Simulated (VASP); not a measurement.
Write the native input for VASP 6.6.1 that does the following.

```
Task                   : band structure
Functional             : PBE
Potentials or basis    : VASP PAW PBE potentials, release 64 (Sn_d, Ge_d, Te)
Cutoff                 : 520 eV
k mesh                 : 6 × 6 × 6
Occupations            : gaussian, width 0.1 eV
Spin                   : no spin polarisation
Further INCAR settings : ALGO = Normal; EDIFF = 1e-06; NBANDS = 57
```

SnGeTe3:

```xyz
10
Lattice="3.6176 2.0886 7.3617 -3.6176 2.0886 7.3617 0.0000 -4.1772 7.3617" Properties=species:S:1:pos:R:3 pbc="T T T"
Sn    0.0000    0.0000   14.7162
Sn    0.0000    0.0000    7.3687
Ge    0.0000    0.0000   20.8500
Ge    0.0000    0.0000    1.2350
Te    1.1220   -2.0915   12.6922
Te   -2.3723    0.0741   12.6922
Te   -1.1220    2.0915    9.3928
Te    2.3723   -0.0741    9.3928
Te    1.2503    2.0174   12.6922
Te   -1.2503   -2.0174    9.3928
```

The cell was built by a generator and needn't be a form met in nature.

These files were run (other wordings do the same):

POSCAR

```
SnGeTe3
1.0
    3.6175710000      2.0886060000      7.3616600000
   -3.6175710000      2.0886060000      7.3616600000
    0.0000000000     -4.1772110000      7.3616600000
Sn Ge Te
2 2 6
Direct
    0.6663460000      0.6663460000      0.6663460000
    0.3336540000      0.3336540000      0.3336540000
    0.9440790000      0.9440790000      0.9440790000
    0.0559210000      0.0559210000      0.0559210000
    0.5628710000      0.2527260000      0.9084980000
    0.2527260000      0.9084980000      0.5628710000
    0.4371290000      0.7472740000      0.0915020000
    0.7472740000      0.0915020000      0.4371290000
    0.9084980000      0.5628710000      0.2527260000
    0.0915020000      0.4371290000      0.7472740000
```

INCAR.step1

```
SYSTEM = SnGeTe3
  PREC = Accurate
  ENCUT = 520
  EDIFF = 1E-6
  ISMEAR = 0
  SIGMA = 0.1
  LREAL = .FALSE.
  LASPH = .TRUE.
  NELM = 100
  ALGO = Normal
  ISIF = 2
  LWAVE = .FALSE.
  LCHARG = .TRUE.
  GGA = PE
  NBANDS = 57
  KPAR = 4
```

KPOINTS.step1

```
Automatic mesh
0
G
  6 6 6
  0 0 0
```

INCAR.step2

```
SYSTEM = SnGeTe3
  PREC = Accurate
  ENCUT = 520
  EDIFF = 1E-6
  ISMEAR = 0
  SIGMA = 0.05
  LREAL = .FALSE.
  LASPH = .TRUE.
  NELM = 100
  ALGO = Normal
  ISIF = 2
  LWAVE = .FALSE.
  LCHARG = .FALSE.
  GGA = PE
  NBANDS = 57
  KPAR = 4
  ICHARG = 11
```

KPOINTS.step2

```
path GLB1,BZGX,QFP1Z,LP
15
line-mode
reciprocal
 0.0000000000  0.0000000000  0.0000000000  G
 0.5000000000  0.0000000000  0.0000000000  L

 0.5000000000  0.0000000000  0.0000000000  L
 0.5000000000  0.2203290717 -0.2203290717  B1

 0.7796709283  0.5000000000  0.2203290717  B
 0.5000000000  0.5000000000  0.5000000000  Z

 0.5000000000  0.5000000000  0.5000000000  Z
 0.0000000000  0.0000000000  0.0000000000  G

 0.0000000000  0.0000000000  0.0000000000  G
 0.3601645358  0.0000000000 -0.3601645358  X

 0.6398354642  0.3601645358  0.0000000000  Q
 0.5000000000  0.5000000000  0.0000000000  F

 0.5000000000  0.5000000000  0.0000000000  F
 0.6398354642  0.6398354642  0.2203290717  P1

 0.6398354642  0.6398354642  0.2203290717  P1
 0.5000000000  0.5000000000  0.5000000000  Z

 0.5000000000  0.0000000000  0.0000000000  L
 0.7796709283  0.3601645358  0.3601645358  P
```

Potentials or basis: VASP PAW PBE potentials, release 64 (Sn_d, Ge_d, Te).

Run with:

```bash
$ cat potpaw_PBE.64/Sn_d/POTCAR potpaw_PBE.64/Ge_d/POTCAR potpaw_PBE.64/Te/POTCAR > POTCAR
$ cp INCAR.step1 INCAR
$ cp KPOINTS.step1 KPOINTS
$ mpirun -np 4 vasp_std > vasp.out
$ cp INCAR.step2 INCAR
$ cp KPOINTS.step2 KPOINTS
$ mpirun -np 4 vasp_std > vasp.out
```

Results of the run:

* Band gap along the path: none (metal or under the smearing width)

Caveat: the log is that of the step along the path at fixed density, whose energy, stress, charges and moments have no meaning; spin-orbit coupling is left out, which moves the levels of the heavy elements.

It took 12 min on 4 MPI ranks on Intel(R) Xeon(R) 6975P-C (Granite Rapids) (shared host), peak memory 2 GiB a rank.
